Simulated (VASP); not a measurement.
Given:

```
CELL_PARAMETERS angstrom
      1.49208    -2.58435     0.00000
      1.49208     2.58435     0.00000
      0.00000     0.00000     4.95993
ATOMIC_POSITIONS crystal
  Zr 0.33333 0.66667 0.25000
  Zr 0.66667 0.33333 0.75000
```

Computed with PBEsol GGA, VASP's PBE PAW potentials (set 64) (plane waves; VASP 6.6.1). Settings: 500 eV cut-off, 14×14×8 Γ-centred mesh, first-order Methfessel-Paxton smearing of 0.10 eV, potentials Zr_sv.

The starting cell is already compressed, with a computed pressure of about 20 GPa. Energy and stress use the plane-wave basis of the starting cell.

**Question.** The ions, cell shape and volume at an external pressure of 30.0 GPa are relaxed. Which structure does the run end with?

**Answer.** 
```
CELL_PARAMETERS angstrom
      1.45153    -2.51412     0.00000
      1.45153     2.51412     0.00000
      0.00000     0.00000     4.92482
ATOMIC_POSITIONS crystal
  Zr 0.33333 0.66667 0.25000
  Zr 0.66667 0.33333 0.75000
```
Space group P6_3/mmc (194), at a tolerance of 0.03 Å.

**Question.** How do energy and volume change from the first to the last step?

**Answer.** The energy (σ→0) changes by +179.6 meV/atom and the volume by -6.0 %, in 10 ionic steps.

The compound is Zr in the hcp structure. This run relaxes it under an external pressure of 30 GPa, where hcp is no longer zirconium's stable phase: it gives way to the omega phase and then to bcc under pressure. Symmetry was kept, so distortions that lower it aren't found.
